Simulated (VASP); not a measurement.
A cell of SiC (wurtzite) near equilibrium:

```yaml
crystal:
  lattice:
    - [1.54558, -2.67701, 0.00000]
    - [1.54558, 2.67701, 0.00000]
    - [0.00000, 0.00000, 5.07586]
  atoms:
    - { symbol: Si, position: [0.66667, 0.33333, 0.49958] }
    - { symbol: Si, position: [0.33333, 0.66667, 0.99958] }
    - { symbol: C, position: [0.66667, 0.33333, 0.87542] }
    - { symbol: C, position: [0.33333, 0.66667, 0.37542] }
```

The numbers are results of PBE GGA, VASP's PBE PAW potentials (set 64) (plane waves; VASP), not measurements.

| run | ΔE (meV/atom) | σxx | σyy | σzz | largest shear component, with its sign (GPa) |
|---|---|---|---|---|---|
| as it is | 0.0 | -0.03 | -0.03 | -0.36 | 0.00 |
| after one change | 0.5 | -0.02 | -0.02 | -0.35 | 1.63 |
Stress is in GPa, positive when the cell is compressed.

### Question
What was changed between the two runs?
(A) shear strain γ_xy = +1.5 %
(B) biaxial strain of +0.5 % in the xz plane with the ions relaxed
(C) shear strain γ_xz = -1.0 %

### Answer
C, shear strain γ_xz = -1.0 %

The compound is SiC in the wurtzite structure, the rare 2H polytype.
